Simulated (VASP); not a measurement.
```xyz
2
Lattice="4.3256 0.0000 0.0000 0.0000 4.3256 0.0000 0.0000 0.0000 4.3256" Properties=species:S:1:pos:R:3 pbc="T T T"
Cs     0.0326    -0.0346    -0.0281
Br     2.1302     2.1974     2.1909
```

All values below come from PBE GGA, VASP's PBE PAW potentials (set 64) (plane waves; VASP). Run with 300 eV cut-off, 4×4×4 Γ-centred mesh, Gaussian smearing of 0.020 eV, potentials Cs_sv Br.

Predict the energy per atom (σ→0), largest force.

| Property | Result |
|---|---|
| energy per atom (σ→0) | -3.006 eV/atom |
| largest force | 0.086 eV/Å |

The absolute energy has meaning only against runs of the same code, potentials and settings.

The structure comes from a computed database's CsBr entry; how it stands against other phases isn't given here. The cell was not relaxed at this level, atoms are displaced from their ideal sites.
